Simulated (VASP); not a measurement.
VASP runs on Ta (bcc) share one base input (PBE GGA, plane waves, VASP's PBE PAW potentials (set 64)) and change the settings named in each case.

KPOINTS:
```
Automatic mesh
0
Gamma
14 14 14
0 0 0
```

File POSCAR:
```
Ta
1
   -1.6830000000     1.6830000000     1.6830000000
    1.6830000000    -1.6830000000     1.6830000000
    1.6830000000     1.6830000000    -1.6830000000
Ta
1
Direct
  0.0000000000   0.0000000000   0.0000000000
```

### INCAR
```
ALGO = Normal
EDIFF = 1E-6
ENCUT = 400
GGA = PE
ISIF = 2
ISMEAR = 1
LASPH = .TRUE.
LCHARG = .FALSE.
LMAXMIX = 6
LREAL = .FALSE.
LWAVE = .FALSE.
NELM = 100
PREC = Accurate
SIGMA = 0.1
SYSTEM = Ta
```

POTCAR, in this order: Ta_pv (PBE.64 set). Program: vasp_std.

| change | E(σ→0) (eV/atom) | −TS (eV) |
|---|---|---|
| base run | -11.7994 | 0.0002 |
| ISMEAR = 0, NELECT = 10.5, SIGMA = 0.05 | -14.2747 | -0.0039 |
| ISMEAR = 0, NELECT = 10.9, SIGMA = 0.05 | -12.3013 | -0.0011 |
| ISMEAR = 0, NELECT = 10.98, SIGMA = 0.05 | -11.9001 | -0.0015 |
| ISMEAR = 0, NELECT = 11.02, SIGMA = 0.05 | [?] | -0.0010 |
| ISMEAR = 0, NELECT = 11.1, SIGMA = 0.05 | -11.2898 | -0.0016 |
| ISMEAR = 0, NELECT = 11.5, SIGMA = 0.05 | -9.2148 | -0.0015 |

**Question.** Complete the blank.

**Answer.** 
- ISMEAR = 0, NELECT = 11.02, SIGMA = 0.05, E(σ→0) (eV/atom): -11.6982

Charged cells carry a uniform compensating background. Their energies depend on the arbitrary zero of the average electrostatic potential, so the steep change with NELECT mostly follows the Fermi level on that scale and doesn't show which charge is more stable. The small scatter in −TS between neighbouring electron counts is within what the k-mesh can cause at this narrow smearing. Unless said otherwise, spin-orbit coupling is left out, though it shifts the bands of the heavy elements here.

Left out are runs that ran out of time, are held back, or changed the cell or the kind of run, fixed moments of cells without a moment, rows past the twelfth, gaps on odd meshes, pressures of charged cells and columns that move by less than the noise.

The compound is Ta in the bcc structure. The cell was not relaxed at this level.
